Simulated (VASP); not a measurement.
Calculation: PBEsol GGA, VASP's PBE PAW potentials (set 64) (plane waves; VASP 6.6.1).

Input for VASP

POSCAR:
```
Mg3Sb2
1
    2.2800000000    -3.9490760000     0.0000000000
    2.2800000000     3.9490760000     0.0000000000
    0.0000000000     0.0000000000     7.2300000000
Mg Sb
3 2
Direct
  0.0000000000   0.0000000000   0.0000000000
  0.3333330000   0.6666670000   0.6340000000
  0.6666670000   0.3333330000   0.3660000000
  0.3333330000   0.6666670000   0.2280000000
  0.6666670000   0.3333330000   0.7720000000
```

INCAR:
```
SYSTEM = Mg3Sb2
PREC = Accurate
ENCUT = 300
EDIFF = 1E-6
NELM = 100
ALGO = Normal
LREAL = .FALSE.
LASPH = .TRUE.
ISMEAR = -1
SIGMA = 0.02
GGA = PS
LMAXMIX = 4
LWAVE = .FALSE.
LCHARG = .FALSE.
ISIF = 2
```

**KPOINTS**
```
Automatic mesh
0
Gamma
3 3 2
0 0 0
```

POTCAR, in this order: Mg Sb (PBE.64 set). Program: vasp_std.

The resulting files:

**OUTCAR**
```
 ion  position               nearest neighbor table
   1  0.000  0.000  0.000-   4 3.11   5 3.11   5 3.11   4 3.11   5 3.11   4 3.11
   2  0.333  0.667  0.634-   5 2.82   5 2.82   5 2.82   4 2.94   3 3.27   3 3.27   3 3.27
   3  0.667  0.333  0.366-   4 2.82   4 2.82   4 2.82   5 2.94   2 3.27   2 3.27   2 3.27
   4  0.333  0.667  0.228-   3 2.82   3 2.82   3 2.82   2 2.94   1 3.11   1 3.11   1 3.11
   5  0.667  0.333  0.772-   2 2.82   2 2.82   2 2.82   3 2.94   1 3.11   1 3.11   1 3.11
  LATTYP: Found a hexagonal cell.
 ALAT       =     4.5600001375
 C/A-ratio  =     1.5855262680
 Subroutine PRICEL returns:
 Original cell was already a primitive cell.
 Subroutine GETGRP returns: Found 12 space group operations
The static configuration has the point symmetry D_3d.
The dynamic configuration has the point symmetry D_3d.
 Subroutine INISYM returns: Found 12 space group operations
 Subroutine IBZKPT returns following result:
 Found      6 irreducible k-points:

 Following reciprocal coordinates:
            Coordinates               Weight
  0.000000  0.000000  0.000000      1.000000
  0.333333  0.000000  0.000000      6.000000
  0.333333  0.333333  0.000000      2.000000
  0.000000  0.000000  0.500000      1.000000
  0.333333  0.000000  0.500000      6.000000
...
```

OSZICAR:
```
       N       E                     dE             d eps       ncg     rms          rms(c)
DAV:   1     0.319289954498E+02    0.31929E+02   -0.39140E+03   144   0.650E+02
DAV:   2    -0.137774636006E+02   -0.45706E+02   -0.41051E+02   188   0.111E+02
DAV:   3    -0.164283505104E+02   -0.26509E+01   -0.26298E+01   180   0.300E+01
DAV:   4    -0.164607580328E+02   -0.32408E-01   -0.32399E-01   168   0.418E+00
DAV:   5    -0.164613362392E+02   -0.57821E-03   -0.57820E-03   168   0.594E-01    0.445E+00
DAV:   6    -0.158612277064E+02    0.60011E+00   -0.81902E-01   160   0.406E+00    0.275E+00
DAV:   7    -0.157227237630E+02    0.13850E+00   -0.56423E-01   172   0.346E+00    0.109E+00
DAV:   8    -0.157191952679E+02    0.35285E-02   -0.27411E-02   152   0.993E-01    0.701E-02
DAV:   9    -0.157190087936E+02    0.18647E-03   -0.12444E-03   152   0.220E-01    0.321E-02
DAV:  10    -0.157190319895E+02   -0.23196E-04   -0.72928E-05   160   0.563E-02    0.124E-02
DAV:  11    -0.157190401659E+02   -0.81763E-05   -0.12919E-05   148   0.220E-02    0.805E-03
DAV:  12    -0.157190396222E+02    0.54371E-06   -0.21805E-06   120   0.830E-03
   1 F= -.15719040E+02 E0= -.15718801E+02  d E =-.477683E-03
```

OUTCAR:
```
------------------------ aborting loop because EDIFF is reached ----------------------------------------
  FORCE on cell =-STRESS in cart. coord.  units (eV):
  Direction    XX          YY          ZZ          XY          YZ          ZX
  --------------------------------------------------------------------------------------
  Total        0.5849155      0.5849155     -1.0130106      0.0000000      0.0000000      0.0000000
  in kB        7.1978877      7.1978883    -12.4659659      0.0000000      0.0000000      0.0000000
  external PRESSURE =       0.6432701 kB  Pullay stress =       0.0000000 kB
  volume of cell :      130.20
      direct lattice vectors                 reciprocal lattice vectors
     2.280000000 -3.949076000  0.000000000     0.219298246 -0.126611896  0.000000000
     2.280000000  3.949076000  0.000000000     0.219298246  0.126611896  0.000000000
     0.000000000  0.000000000  7.230000000     0.000000000  0.000000000  0.138312586
 POSITION                                       TOTAL-FORCE (eV/Angst)
 -----------------------------------------------------------------------------------
      0.00000      0.00000      0.00000        -0.000000     -0.000000      0.000000
      2.28000      1.31636      4.58382        -0.000000      0.000000     -0.019606
      2.28000     -1.31636      2.64618        -0.000000     -0.000000      0.019606
      2.28000      1.31636      1.64844         0.000000      0.000000     -0.093627
      2.28000     -1.31636      5.58156         0.000000     -0.000000      0.093627
 -----------------------------------------------------------------------------------
    total drift:                               -0.000000     -0.000000      0.000000
  FREE ENERGIE OF THE ION-ELECTRON SYSTEM (eV)
  ---------------------------------------------------
  free  energy   TOTEN  =       -15.7190396222 eV

  energy  without entropy=      -15.7185619393  energy(sigma->0) =      -15.71880078
```
(Selected blocks of OUTCAR.)

The structure is a typed Mg3Sb2 crystal (P-3m1). The cell was not relaxed at this level. The k-mesh is coarse (spacing up to 0.53 per Å, 2π included), so the numbers may not be converged in it. The run is one of a series of settings (KPOINTS 3×3×2 Γ-centred mesh against the base run), some of them coarse on purpose.
